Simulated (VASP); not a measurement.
Calculation: LDA (Ceperley-Alder, Perdew-Zunger), VASP's LDA PAW potentials (set 64) (plane waves; VASP).

Input for VASP

### INCAR
```
SYSTEM = Mn3Ge
PREC = Accurate
ENCUT = 300
EDIFF = 1E-6
NELM = 100
ALGO = Normal
LREAL = .FALSE.
LASPH = .TRUE.
ISMEAR = -1
SIGMA = 0.1
LMAXMIX = 4
LWAVE = .FALSE.
LCHARG = .FALSE.
ISIF = 2
ISPIN = 2
LORBIT = 11
```

File POSCAR:
```
Mn3Ge
1
    0.0000000000     2.8247860000     2.8247860000
    2.8247860000     0.0000000000     2.8247860000
    2.8247860000     2.8247860000     0.0000000000
Mn Ge
3 1
Direct
  0.2500000000   0.2500000000   0.2500000000
  0.7500000000   0.7500000000   0.7500000000
  0.5000000000   0.5000000000   0.5000000000
  0.0000000000   0.0000000000   0.0000000000
```

### KPOINTS
```
Automatic mesh
0
Gamma
7 7 7
0 0 0
```

POTCAR, in this order: Mn_pv Ge_d (LDA.64 set). Program: vasp_std. The INCAR's line for the spin-polarised start is left out here.

The run wrote:

File OUTCAR:
```
 ion  position               nearest neighbor table
   1  0.250  0.250  0.250-   4 2.45   4 2.45   4 2.45   3 2.45   4 2.45   3 2.45   3 2.45   3 2.45
                             2 2.82   2 2.82   2 2.82   2 2.82   2 2.82   2 2.82
   2  0.750  0.750  0.750-   3 2.45   3 2.45   3 2.45   3 2.45   4 2.45   4 2.45   4 2.45   4 2.45
                             1 2.82   1 2.82   1 2.82   1 2.82   1 2.82   1 2.82
   3  0.500  0.500  0.500-   1 2.45   1 2.45   1 2.45   1 2.45   2 2.45   2 2.45   2 2.45   2 2.45
                             4 2.82   4 2.82   4 2.82   4 2.82   4 2.82   4 2.82
   4  0.000  0.000  0.000-   2 2.45   2 2.45   2 2.45   1 2.45   2 2.45   1 2.45   1 2.45   1 2.45
                             3 2.82   3 2.82   3 2.82   3 2.82   3 2.82   3 2.82
  LATTYP: Found a face centered cubic cell.
 ALAT       =     5.6495720000
 Subroutine PRICEL returns:
 Original cell was already a primitive cell.
 Subroutine GETGRP returns: Found 48 space group operations
The static configuration has the point symmetry O_h .
The dynamic configuration has the point symmetry O_h .
The overall configuration has the point symmetry O_h .
 Subroutine INISYM returns: Found 48 space group operations
 Subroutine IBZKPT returns following result:
 Found     20 irreducible k-points:

 Following reciprocal coordinates:
            Coordinates               Weight
  0.000000  0.000000  0.000000      1.000000
  0.142857  0.000000  0.000000      8.000000
  0.285714  0.000000  0.000000      8.000000
  0.428571  0.000000  0.000000      8.000000
  0.142857  0.142857  0.000000      6.000000
  0.285714  0.142857  0.000000     24.000000
  0.428571  0.142857  0.000000     24.000000
 -0.428571  0.142857  0.000000     24.000000
 -0.285714  0.142857  0.000000     24.000000
 -0.142857  0.142857  0.000000     12.000000
  0.285714  0.285714  0.000000      6.000000
  0.428571  0.285714  0.000000     24.000000
 -0.428571  0.285714  0.000000     24.000000
 -0.285714  0.285714  0.000000     12.000000
  0.428571  0.428571  0.000000      6.000000
 -0.428571  0.428571  0.000000     12.000000
  0.428571  0.285714  0.142857     24.000000
...
```

File OSZICAR:
```
       N       E                     dE             d eps       ncg     rms          rms(c)
DAV:   1     0.464432777486E+03    0.46443E+03   -0.20514E+04  3513   0.224E+03
DAV:   2     0.107159087602E+02   -0.45372E+03   -0.43204E+03  2960   0.526E+02
DAV:   3    -0.351926819219E+02   -0.45909E+02   -0.44450E+02  3193   0.151E+02
DAV:   4    -0.363192112716E+02   -0.11265E+01   -0.11244E+01  3143   0.263E+01
DAV:   5    -0.363379026414E+02   -0.18691E-01   -0.18690E-01  3206   0.358E+00    0.305E+01
DAV:   6    -0.386372052467E+02   -0.22993E+01   -0.25402E+01  3183   0.513E+01    0.301E+01
DAV:   7    -0.400172295104E+02   -0.13800E+01   -0.65661E+01  3035   0.429E+01    0.294E+01
DAV:   8    -0.358661135354E+02    0.41511E+01   -0.94880E+00  3082   0.291E+01    0.680E+00
DAV:   9    -0.358401488418E+02    0.25965E-01   -0.59234E-01  3088   0.654E+00    0.303E+00
DAV:  10    -0.358553010794E+02   -0.15152E-01   -0.73900E-02  3242   0.236E+00    0.293E+00
DAV:  11    -0.359325645603E+02   -0.77263E-01   -0.10809E-01  3169   0.245E+00    0.234E+00
DAV:  12    -0.359611133618E+02   -0.28549E-01   -0.15245E-02  3273   0.109E+00    0.207E+00
DAV:  13    -0.360042754638E+02   -0.43162E-01   -0.83271E-02  3656   0.291E+00    0.109E+00
DAV:  14    -0.360212280521E+02   -0.16953E-01   -0.63779E-02  3264   0.204E+00    0.619E-01
DAV:  15    -0.360249160606E+02   -0.36880E-02   -0.74316E-03  3089   0.575E-01    0.406E-01
DAV:  16    -0.360274568187E+02   -0.25408E-02   -0.11015E-02  3324   0.806E-01    0.291E-01
DAV:  17    -0.360284065902E+02   -0.94977E-03   -0.34183E-03  3221   0.475E-01    0.117E-01
DAV:  18    -0.360284286981E+02   -0.22108E-04   -0.41347E-04  3199   0.139E-01    0.931E-02
DAV:  19    -0.360284860216E+02   -0.57323E-04   -0.64160E-05  3106   0.735E-02    0.210E-02
DAV:  20    -0.360284874781E+02   -0.14566E-05   -0.13410E-05  3079   0.325E-02    0.997E-03
DAV:  21    -0.360284878097E+02   -0.33158E-06   -0.27004E-06  2090   0.161E-02
   1 F= -.36028488E+02 E0= -.35957253E+02  d E =-.142469E+00  mag=     1.3687
```

File OUTCAR:
```
------------------------ aborting loop because EDIFF is reached ----------------------------------------
  FORCE on cell =-STRESS in cart. coord.  units (eV):
  Direction    XX          YY          ZZ          XY          YZ          ZX
  --------------------------------------------------------------------------------------
  Total       -2.3865854     -2.3865854     -2.3865854     -0.0000000     -0.0000000      0.0000000
  in kB      -84.8205165    -84.8205165    -84.8205165     -0.0000000     -0.0000000      0.0000000
  external PRESSURE =     -84.8205165 kB  Pullay stress =       0.0000000 kB
  volume of cell :       45.08
      direct lattice vectors                 reciprocal lattice vectors
     0.000000000  2.824786000  2.824786000    -0.177004559  0.177004559  0.177004559
     2.824786000  0.000000000  2.824786000     0.177004559 -0.177004559  0.177004559
     2.824786000  2.824786000  0.000000000     0.177004559  0.177004559 -0.177004559
 POSITION                                       TOTAL-FORCE (eV/Angst)
 -----------------------------------------------------------------------------------
      1.41239      1.41239      1.41239        -0.000000     -0.000000      0.000000
      4.23718      4.23718      4.23718         0.000000      0.000000     -0.000000
      2.82479      2.82479      2.82479         0.000000      0.000000      0.000000
      0.00000      0.00000      0.00000         0.000000      0.000000      0.000000
 -----------------------------------------------------------------------------------
    total drift:                               -0.000000      0.000000      0.000000
  FREE ENERGIE OF THE ION-ELECTRON SYSTEM (eV)
  ---------------------------------------------------
  free  energy   TOTEN  =       -36.0284878097 eV

  energy  without entropy=      -35.8860188660  energy(sigma->0) =      -35.95725334

 total charge

# of ion       s       p       d       tot
------------------------------------------
    1        0.342   6.364   5.304  12.010
    2        0.342   6.364   5.304  12.010
    3        0.390   6.371   5.148  11.909
    4        1.093   1.403  10.162  12.659
--------------------------------------------------
tot          2.167  20.503  25.918  48.588

 magnetization (x)

# of ion       s       p       d       tot
------------------------------------------
    1       -0.003  -0.008  -0.388  -0.399
    2       -0.003  -0.008  -0.388  -0.399
    3        0.016   0.019   2.058   2.093
    4        0.020   0.012  -0.007   0.025
--------------------------------------------------
tot          0.030   0.015   1.275   1.320
```
(Selected blocks of OUTCAR.)

At this cut-off the stress carries a Pulay error, which pulls relaxed volumes low. The run has a spin-polarised start. Other spin orders were not tried in this run.

The structure comes from a computed database's Mn3Ge entry (Fm-3m); how it stands against other phases isn't given here. The cell was not relaxed at this level: the entry's lattice was scaled by 0.98 before the run, which makes the volume 5.9 % smaller than the entry's.
